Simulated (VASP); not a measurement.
# AlIr (Pm-3m) in VASP: single point with PBEsol

Aim: the single point of AlIr with PBEsol.

All numbers are computed with VASP 6.6.1; they aren't measurements. Logs are shortened: lines on timing, memory, paths and dates and some standing lists are left out, and cuts for length are marked.

### 1 The cell of the first run

It takes space group Pm-3m (No. 221, cubic). Conventional cell: a = 2.970 Å, b = 2.970 Å, c = 2.970 Å, α = 90.00°, β = 90.00°, γ = 90.00°. Ir (site symmetry m-3m) has 8 Al at 2.57 Å and 6 Ir at 2.97 Å within 3.4 Å. Within 3.4 Å of Al (site symmetry m-3m) lie 8 Ir at 2.57 Å and 6 Al at 2.97 Å.

### 2 Single point, PBEsol

Contents of INCAR:

```
ALGO = Normal
EDIFF = 1E-6
ENCUT = 500
GGA = PS
GGA_COMPAT = False
ISIF = 2
ISMEAR = 0
LASPH = True
LCHARG = False
LREAL = False
LWAVE = False
NBANDS = 13
NELM = 120
PREC = Accurate
SIGMA = 0.1
```

Contents of KPOINTS:

```
k-points
0
Gamma
  6 6 6
```

Contents of POSCAR:

```
AlIr
1.0
    2.9700000000      0.0000000000      0.0000000000
    0.0000000000      2.9700000000      0.0000000000
    0.0000000000      0.0000000000      2.9700000000
Ir Al
1 1
Direct
    0.0000000000      0.0000000000      0.0000000000
    0.5000000000      0.5000000000      0.5000000000
```

Potentials or basis: VASP PAW PBE potentials, release 64 (Ir, Al).

Launch:

```
cat potpaw_PBE.64/Ir/POTCAR potpaw_PBE.64/Al/POTCAR > POTCAR
mpirun -np 1 vasp_std > vasp.out
```

OUTCAR:

```text
EDIFF = 1E-6
   ENCUT = 500
   GGA = PS
   ISIF = 2
   ISMEAR = 0
   LASPH = True
   LREAL = False
   NELM = 120
   PREC = Accurate

 ion  position               nearest neighbor table
   1  0.000  0.000  0.000-   2 2.57   2 2.57   2 2.57   2 2.57   2 2.57   2 2.57   2 2.57   2 2.57

   2  0.500  0.500  0.500-   1 2.57   1 2.57   1 2.57   1 2.57   1 2.57   1 2.57   1 2.57   1 2.57

  LATTYP: Found a simple cubic cell.
 ALAT       =     2.9700000000

  Lattice vectors:

 A1 = (   2.9700000000,   0.0000000000,   0.0000000000)
 A2 = (   0.0000000000,   2.9700000000,   0.0000000000)
 A3 = (   0.0000000000,   0.0000000000,   2.9700000000)

Analysis of symmetry for initial positions (statically):
=====================================================================
 Subroutine PRICEL returns:
 Original cell was already a primitive cell.

 Routine SETGRP: Setting up the symmetry group for a
 simple cubic supercell.

 Subroutine GETGRP returns: Found 48 space group operations
 (whereof 48 operations were pure point group operations)
 out of a pool of 48 trial point group operations.

The static configuration has the point symmetry O_h .

Analysis of symmetry for dynamics (positions and initial velocities):
=====================================================================
 Subroutine PRICEL returns:
 Original cell was already a primitive cell.

 Routine SETGRP: Setting up the symmetry group for a
 simple cubic supercell.

 Subroutine GETGRP returns: Found 48 space group operations
 (whereof 48 operations were pure point group operations)
 out of a pool of 48 trial point group operations.

The dynamic configuration has the point symmetry O_h .

 Subroutine INISYM returns: Found 48 space group operations
 (whereof 48 operations are pure point group operations),
 and found     1 'primitive' translations

----------------------------------------------------------------------------------------

                                     Primitive cell

  volume of cell :      26.1981

  direct lattice vectors                    reciprocal lattice vectors
     2.970000000  0.000000000  0.000000000     0.336700337  0.000000000  0.000000000
     0.000000000  2.970000000  0.000000000     0.000000000  0.336700337  0.000000000
     0.000000000  0.000000000  2.970000000     0.000000000  0.000000000  0.336700337

  length of vectors
     2.970000000  2.970000000  2.970000000     0.336700337  0.336700337  0.336700337

  position of ions in fractional coordinates (direct lattice)
     0.000000000  0.000000000  0.000000000
     0.500000000  0.500000000  0.500000000

  ion indices of the primitive-cell ions
[... 82 lines left out ...]
   NUPDOWN=      -1.0000    fix difference up-down
   EMIN   =  10.00;   EMAX   =-10.00  energy-range for DOS
   EFERMI =   0.00;   METHOD = LEGACY
   ISMEAR =     0;   SIGMA  =   0.10  broadening in eV -4-tet -1-fermi 0-gaus
   EFERMI_NEDOS =   21; number of points for ismear=-14 and -15
   IALGO  =     38    algorithm
   IMIX   =      4    mixing-type and parameters
     AMIX     =   0.40;   BMIX     =  1.00
     AMIX_MAG =   1.60;   BMIX_MAG =  1.00
  volume/ion in A,a.u.               =      13.10        88.40
  Fermi-wavevector in a.u.,A,eV,Ry     =   1.261960  2.384758 21.667851  1.592542
  Thomas-Fermi vector in A             =   2.395392
   LORBIT       =      0    0 simple, 1 ext, 2 COOP (PROOUT), +10 PAW based schemes
   GGA     = PS    functional components
   LHFCALC =     F    Hartree Fock is set to
   AEXX    =    0.0000 exact exchange contribution
   IVDW    =     0    specifies the selected vdW correction
   LEPSILON=     F    determine dielectric tensor
   LRPA    =     F    only Hartree local field effects (RPA)
 non-spin polarized calculation
 Gauss-broadening in eV      SIGMA  =   0.10
  energy-cutoff  :      500.00
  volume of cell :       26.20
 maximum number of plane-waves:       691
 NGX is ok and might be reduce to    24
   NGX = 11   NGY = 11   NGZ = 11

 number of electron      12.0000000 magnetization

 Free energy of the ion-electron system (eV)
  ---------------------------------------------------
  ext. energy  EPLUGINS =         0.00000000
  ---------------------------------------------------
  free energy    TOTEN  =       -15.73412121 eV

  energy without entropy =      -15.72798219  energy(sigma->0) =      -15.73105170

 E-fermi :  11.2469     XC(G=0): -12.8536

 val. band max:       11.2455965326   @ k =   0.5000   0.3333   0.3333
 cond. band min:      11.2804267367   @ k =   0.5000   0.3333   0.0000
 fundamental gap:      0.0348302040
 Fermi energy:        11.2468764555

 k-point     1 :       0.0000    0.0000    0.0000
  band No.  band energies     occupation
      1      -1.4099      2.00000
      2       5.0694      2.00000
      3       5.0694      2.00000
      4       9.3067      2.00000
      5       9.3067      2.00000
      6       9.3067      2.00000
      7      15.4485      0.00000
      8      15.4485      0.00000
      9      15.4485      0.00000
     10      21.1053      0.00000
     11      21.1053      0.00000
     12      23.0433      0.00000
     13      29.6288      0.00000
[... 290 lines left out ...]
  band No.  band energies     occupation
      1       4.1532      2.00000
      2       4.1532      2.00000
      3       4.1532      2.00000
      4      11.0207      1.99862
      5      11.0208      1.99862
      6      12.2888      0.00000
      7      13.0984      0.00000
      8      13.0984      0.00000
      9      13.0984      0.00000
     10      17.8509      0.00000
     11      18.9888      0.00000
     12      18.9888      0.00000
     13      18.9888      0.00000

------------------------ aborting loop because EDIFF is reached ----------------------------------------

  FORCE on cell =-STRESS in cart. coord.  units (eV):
  Direction    XX          YY          ZZ          XY          YZ          ZX
  --------------------------------------------------------------------------------------
  -------------------------------------------------------------------------------------
  Total        1.0216422      1.0216422      1.0216422     -0.0000000      0.0000000     -0.0000000
  in kB       62.4798613     62.4798613     62.4798613     -0.0000000      0.0000000     -0.0000000
  external PRESSURE =      62.4798613 kB  Pullay stress =       0.0000000 kB

 VOLUME and BASIS-vectors are now :
 -----------------------------------------------------------------------------
  energy-cutoff  :      500.00
  volume of cell :       26.20
      direct lattice vectors                 reciprocal lattice vectors
     2.970000000  0.000000000  0.000000000     0.336700337  0.000000000  0.000000000
     0.000000000  2.970000000  0.000000000     0.000000000  0.336700337  0.000000000
     0.000000000  0.000000000  2.970000000     0.000000000  0.000000000  0.336700337

 POSITION                                       TOTAL-FORCE (eV/Angst)
 -----------------------------------------------------------------------------------
      0.00000      0.00000      0.00000         0.000000      0.000000      0.000000
      1.48500      1.48500      1.48500         0.000000      0.000000      0.000000
 -----------------------------------------------------------------------------------
    total drift:                                0.000000      0.000000      0.000000

  FREE ENERGIE OF THE ION-ELECTRON SYSTEM (eV)
  ---------------------------------------------------
  free  energy   TOTEN  =       -15.7341212122 eV

  energy  without entropy=      -15.7279821874  energy(sigma->0) =      -15.73105170
```

stdout:

```text
POSCAR found type information on POSCAR IrAl
 POSCAR found :  2 types and       2 ions
 scaLAPACK will be used
 -----------------------------------------------------------------------------
|                                                                             |
|                                                                             |
|     You enforced a specific xc type in the INCAR file but a different       |
|     I HOPE YOU KNOW WHAT YOU ARE DOING!                                     |
|                                                                             |
 -----------------------------------------------------------------------------

 LDA part: xc-table for (Slater+PW92), standard interpolation
 POSCAR, INCAR and KPOINTS ok, starting setup
 FFT: planning ... GRIDC
 FFT: planning ... GRID_SOFT
 FFT: planning ... GRID
 WAVECAR not read
 entering main loop
```

Wall time 5.8 s (1 thread of Intel Xeon 8481C, shared host); peak memory 0.14 GiB.

Results:

```yaml
Free_energy: -15.7341 eV
Pressure: 6.2 GPa
Band_gap_on_the_k_mesh: zero (bands 6 and 7 overlap by 1.38 eV)
```

Levels at points of the mesh, in eV from the Fermi level:
```tsv
k point	band 2	band 3	band 4	band 5	band 6	band 7	band 8	band 9	band 10	band 11
(0.00, 0.00, 0.00)	-6.18	-6.18	-1.94	-1.94	-1.94	4.20	4.20	4.20	9.86	9.86
(0.50, 0.00, 0.00)	-7.55	-5.36	-3.95	-3.95	-1.64	0.18	5.75	9.09	9.09	11.61
(0.50, 0.50, 0.00)	-6.05	-3.49	-3.49	-3.47	-3.47	-0.34	2.20	5.27	9.10	12.72
(0.50, 0.50, 0.50)	-7.09	-7.09	-0.23	-0.23	1.04	1.85	1.85	1.85	6.60	7.74
```

Caveat: the cell stands under pressure; the PAW data sets were made with another functional, which shifts forces and pressure a little; spin-orbit coupling is left out, which moves the levels of the heavy elements.

The gap in the log of VASP goes by the Fermi energy; the results here count the filled bands.